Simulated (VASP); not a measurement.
The cell holds one K (bcc) (111) slab, with vacuum along c, ions free to move until forces fall under 0.03 eV/Å, no reconstruction beyond this cell, dipole correction on.

Input:

```xyz
6
Lattice="7.5418 0.0000 0.0000 -3.7709 6.5314 0.0000 0.0000 0.0000 24.3869" Properties=species:S:1:pos:R:3 pbc="T T T"
K      0.0000     4.3543     8.5435
K      3.7709     6.5314     9.9885
K      3.7709     2.1771    11.1691
K      0.0000     4.3543    13.2179
K      7.5418     0.0000    14.3984
K      3.7709     2.1771    15.8435
```

The numbers are results of r2SCAN meta-GGA, VASP's PBE PAW potentials (set 64) (plane waves; VASP), not measurements. Settings: 400 eV cut-off, 5×5×1 Γ-centred mesh, first-order Methfessel-Paxton smearing of 0.10 eV, potentials K_sv.

Slab and bulk use different k-meshes, so the surface energy is good to a few per cent at best.

Task: Predict its surface energy, work function, band gap (on the k-mesh).

Result: 
```
Item                                                        Result
------------------------  ----------------------------------------
surface energy                                          0.16 J/m^2
work function                                              2.07 eV
band gap (on the k-mesh)  none (metal, semimetal or under 0.01 eV)
```

The cell is a thin slab with vacuum, built from K (bcc): (111) face.
